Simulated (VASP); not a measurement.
# A VASP study of KHgClF2 (PBE): structure first, properties next, part 4 of 5

What structure does KHgClF2 take at this level, and what are its properties? The cell is invented: it takes the structure of COD entry 1527535, KHgF3 (space group 65 there), with some of its atoms replaced by other elements, volume scaled by an estimate. It may not be a known or stable phase.

VASP 6.6.1; PBE; plane waves and PAW (Hg, K_sv, Cl, F); invented cell.

So far, gap on the k-mesh (eV): step 2 (rough relaxation of the start cell) 0.242; step 3 (full relaxation (PBE)) 0.316; step 4 (second relaxation) 0.316. The relaxed cell has a, b, c = 6.539, 6.547, 5.312 Å (conventional setting).

**7. Total and projected DOS (PBE)**

Here the states are counted by energy and projected on the atoms. The mesh is finer than in the run before.

INCAR reads:

```
SYSTEM = KHgClF2
PREC = Accurate
ENCUT = 520
EDIFF = 1E-06
NELM = 100
ISMEAR = -5
SIGMA = 0.05
LREAL = .FALSE.
ALGO = Normal
GGA = PE
NBANDS = 36
LORBIT = 11
LWAVE = .FALSE.
LCHARG = .FALSE.
KPAR = 2
NEDOS = 2001
```

POSCAR reads:

```
KHgClF2
1.0
    3.2693219246     -3.2736209496      0.0000000000
    3.2693219246      3.2736209496      0.0000000000
    0.0000000000      0.0000000000      5.3116904502
Hg K Cl F
1 1 1 2
Direct
    0.5000000000      0.5000000000      0.0000000000
    0.0000000000      0.0000000000      0.5000000000
    0.5000000000      0.5000000000      0.5000000000
    0.5000000000      0.0000000000      0.0000000000
    0.0000000000      0.5000000000      0.0000000000
```

KPOINTS reads:

```
Automatic mesh
0
Gamma
6 6 6
0 0 0
```

Potentials, in the order of the species: Hg, K_sv, Cl and F (PBE family, release 64).

Run with:

```console
mpirun -np 2 vasp_std
```

The log of the run:

```text
[... set-up lines as in an earlier step ...]
 entering main loop
       N       E                     dE             d eps       ncg     rms          rms(c)
DAV:   1     0.329931173920E+03    0.32993E+03   -0.20517E+04  3744   0.108E+03
DAV:   2     0.466362775981E+01   -0.32527E+03   -0.30997E+03  4348   0.302E+02
DAV:   3    -0.166664184481E+02   -0.21330E+02   -0.21178E+02  5136   0.753E+01
DAV:   4    -0.173878300204E+02   -0.72141E+00   -0.71945E+00  5584   0.850E+00
DAV:   5    -0.173943044644E+02   -0.64744E-02   -0.64741E-02  4748   0.699E-01    0.119E+01
DAV:   6    -0.149879211135E+02    0.24064E+01   -0.72303E+00  4684   0.223E+01    0.916E+00
DAV:   7    -0.149206246317E+02    0.67296E-01   -0.90558E-01  4112   0.531E+00    0.612E+00
DAV:   8    -0.148727831450E+02    0.47841E-01   -0.18555E-01  4224   0.265E+00    0.585E-01
DAV:   9    -0.148709629313E+02    0.18202E-02   -0.28669E-02  4860   0.103E+00    0.289E-01
DAV:  10    -0.148711804390E+02   -0.21751E-03   -0.27010E-03  4180   0.304E-01    0.159E-01
DAV:  11    -0.148714276200E+02   -0.24718E-03   -0.24066E-04  4104   0.942E-02    0.714E-02
DAV:  12    -0.148715917351E+02   -0.16412E-03   -0.16838E-04  4016   0.836E-02    0.269E-02
DAV:  13    -0.148715924605E+02   -0.72547E-06   -0.10314E-05  4996   0.173E-02    0.915E-03
DAV:  14    -0.148715926288E+02   -0.16826E-06   -0.59391E-07  3320   0.479E-03
   1 F= -.14871593E+02 E0= -.14871593E+02  d E =0.000000E+00
```

It took 56 s on 2 MPI ranks of AMD EPYC 9R45, shared host; peak memory 0.67 GiB; 1.8 min of CPU time.

Parts of OUTCAR (step 7):

```text
   k-points           NKPTS =     52   k-points in BZ     NKDIM =     52   number of bands    NBANDS=     36

   NELECT =      42.0000    total number of electrons

 E-fermi :  -0.8833

 k-point     1 :       0.0000    0.0000    0.0000
  band No.  band energies     occupation
    ...
     17      -2.7949      2.00000
     18      -2.7907      2.00000
     19      -2.6380      2.00000
     20      -2.6376      2.00000
     21      -2.6086      2.00000
     22      -0.5866      0.00000
     23       4.5752      0.00000
     24       5.4876      0.00000
     25       6.9926      0.00000
     26       7.4388      0.00000
    ...

  Total        0.0069212     -0.0188613      0.0008647     -0.0000000      0.0000000      0.0000000
  in kB        0.0975312     -0.2657864      0.0121849     -0.0000000      0.0000000      0.0000000
  external PRESSURE =      -0.0520235 kB  Pullay stress =       0.0000000 kB

 POSITION                                       TOTAL-FORCE (eV/Angst)
 -----------------------------------------------------------------------------------
      3.26932      0.00000      0.00000        -0.000000     -0.000000      0.000000
      0.00000      0.00000      2.65585         0.000000      0.000000      0.000000
      3.26932      0.00000      2.65585         0.000000      0.000000      0.000000
      1.63466     -1.63681      0.00000         0.000000     -0.000000      0.000000
      1.63466      1.63681      0.00000         0.000000      0.000000      0.000000
 -----------------------------------------------------------------------------------
    total drift:                                0.000000      0.000000     -0.000000

  FREE ENERGIE OF THE ION-ELECTRON SYSTEM (eV)
  ---------------------------------------------------
  free  energy   TOTEN  =       -14.8715926288 eV

  energy  without entropy=      -14.8715926288  energy(sigma->0) =      -14.87159263

[... 6 parts as in an earlier step ...]

[... 10 further parts left out ...]
```

This step gave:

| Item | Value |
| --- | --- |
| SCF cycles | 14 |
| irreducible k-points | 52 |
| Fermi energy | -0.8833 eV |
| pressure | -0.005202 GPa |
| valence top at k | 0.5, 0.5, 0.5 |
| gap on the k-mesh | 0.3168 eV |
| least direct gap on the k-mesh | 2.022 eV |

The density of states has structure finer than the step of the table below, so its rows give means over 0.5 eV, whole bins alone (the curve runs from -12.0 to 8.21 eV). Peaks (eV: height): total -5.92: 5.83, -4.85: 19.3, -2.06: 17.3, -1.71: 24.3; F p -1.92: 8.10, -1.64: 12.0; Hg d -5.92: 3.55, -4.85: 15.8; Cl p -2.06: 4.01, -1.64: 4.96; Hg s -5.77: 0.177, -5.35: 0.180, -2.13: 0.196, 3.36: 0.343.

States under -12.0 eV and over 8.2 eV are left out. Table of density of states by energy, zero at the valence-band top; means over each step; 7 of 9 lines; values in states/eV/cell:

```tsv
energy (eV)	total	F p	Hg d	Cl p	Hg s	Hg p	Cl s
-6.5	0	0	0	0	0	0	0
-6.0	3.32	0.564	2.00	0.193	0.0780	0.00787	0.00238
-5.5	2.85	0.473	1.53	0.195	0.148	0.0176	0.00717
-5.0	11.2	0.781	8.73	0.264	0.115	0.0269	0.00991
-4.5	4.10	0.415	2.92	0.100	0.125	0.0263	0.00958
-4.0	1.13	0.446	0.185	0.0735	0.105	0.0411	0.00845
-3.5	1.82	0.807	0.197	0.162	0.0901	0.0914	0.00752
-3.0	1.55	0.367	0.348	0.318	0.0544	0.0547	0.00215
-2.5	2.79	0.869	0.372	0.616	0.0377	0.0538	0.00594
-2.0	13.6	6.25	1.09	2.43	0.0750	0.0612	0.0119
-1.5	10.3	4.94	0.747	2.15	0.0260	0.0417	0.00371
-1.0	1.53	0.581	0.370	0.282	0.0195	0.0233	0.00288
-0.5	1.55	0.608	0.476	0.239	0.00837	0.0191	0.00193
0.0	0.362	0.141	0.118	0.0588	6.6e-4	0.00223	1.9e-4
0.5	0.0122	8.8e-4	8.5e-5	3.8e-4	0.00604	1.5e-4	3.3e-4
1.0	0.110	0.0101	1.0e-3	0.00444	0.0521	0.00175	0.00299
1.5	0.211	0.0274	0.00291	0.0116	0.0917	0.00446	0.00503
2.0	0.325	0.0510	0.00585	0.0209	0.133	0.00780	0.00699
2.5	0.584	0.115	0.0153	0.0397	0.227	0.0137	0.0111
3.0	0.863	0.174	0.0229	0.0767	0.327	0.0209	0.0140
3.5	0.880	0.174	0.0185	0.0974	0.330	0.0237	0.0119
4.0	0.665	0.131	0.0101	0.0847	0.248	0.0193	0.00713
4.5	0.295	0.0578	0.00264	0.0406	0.109	0.00958	0.00239
5.0	0.0663	0.0144	2.9e-4	0.00898	0.0249	0.00202	4.1e-4
5.5	0.0519	0.00172	1.3e-4	0.00119	0.00437	1.5e-4	0.00132
6.0	0.935	0.0420	0.00192	0.0235	0.0342	0.0325	0.0207
6.5	3.20	0.188	0.00942	0.111	0.0696	0.194	0.0228
7.0	2.35	0.0992	0.00709	0.0414	0.0263	0.128	0.0360
7.5	2.68	0.113	0.0117	0.0547	0.0381	0.154	0.0405
```

The gap on this mesh is 0.32 eV. In the top eV of the valence band the largest shares in the PAW spheres are F p 39 %, Hg d 29 % and Cl p 16 %. The rest lies in smaller channels or between the spheres.

[end of part 4 of 5]

[Lines on the potential files, build, host, timing and source positions are cut from VASP's logs without a mark.]

[Logs are printed without paths, hosts, clocks, repeated set-up lines and the standing remarks that a program may print on its own settings, such as how far it seeks lower states.]

[Hosts, paths, dates, database ids (printed as entryN), source tags and the programs' standing remarks are cut or masked in the printed files.]

[A measured line is paired with the nearest computed mode of its activity, which favours agreement.]

[In band tables of VASP the shares of atoms and orbitals are scaled to a sum of 1 inside the atoms' spheres.]
